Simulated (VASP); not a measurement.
Method: PBE GGA, VASP's PBE PAW potentials (set 64) (plane waves; VASP).

VASP input:

POSCAR:
```
BaTiO3
1
    3.9783424435     0.0000000000     0.0000000000
    0.0000000000     2.8987329009     2.9251630933
    0.0000000000    -2.8987329009     2.9251630933
Ba Ti O
1 1 3
Direct
  0.0000000000   0.0067453325   0.0067453325
  0.5000000000   0.5252267269   0.5252267269
  0.5000000000   0.9727189708   0.4895206292
  0.5000000000   0.4895206292   0.9727189708
  0.0000000000   0.4856783406   0.4856783406
```

**KPOINTS**
```
Automatic mesh
0
Gamma
5 5 5
0 0 0
```

**INCAR**
```
# general
SYSTEM  = BaTiO3
PREC    = Accurate
ENCUT   = 500   # plane-wave cut-off (eV)
LREAL   = .False.
LASPH   = .True.   # aspherical one-centre terms

# electronic loop
EDIFF   = 1E-6
NELM    = 100   # most electronic steps
ALGO    = Normal   # blocked Davidson
LMAXMIX = 4

# smearing
ISMEAR  = 0
SIGMA   = 0.05   # width (eV)

# functional
GGA     = PE

# ions
IBRION  = 2   # conjugate gradients
NSW     = 60
ISIF    = 3   # ions, shape and volume
EDIFFG  = -0.02

# output
LWAVE   = .False.
LCHARG  = .False.
```

POTCAR, in this order: Ba_sv Ti_sv O (PBE.64 set). Program: vasp_std.

Problem. What will the output report for the number of irreducible k-points (NKPTS), largest plane-wave count, number of space-group operations, FFT grid (NGX, NGY, NGZ)?

Solution. 
```json
{
 "number of irreducible k-points (NKPTS)": "27",
 "largest_plane_wave_count": "1731",
 "number_of_space_group_operations": "4",
 "FFT grid (NGX, NGY, NGZ)": "30 × 30 × 30"
}
```

The structure comes from a computed database's BaTiO3 entry (Amm2); how it stands against other phases isn't given here. This run relaxes it. Symmetry was kept, so distortions that lower it aren't found. The start is the result of an earlier pass.
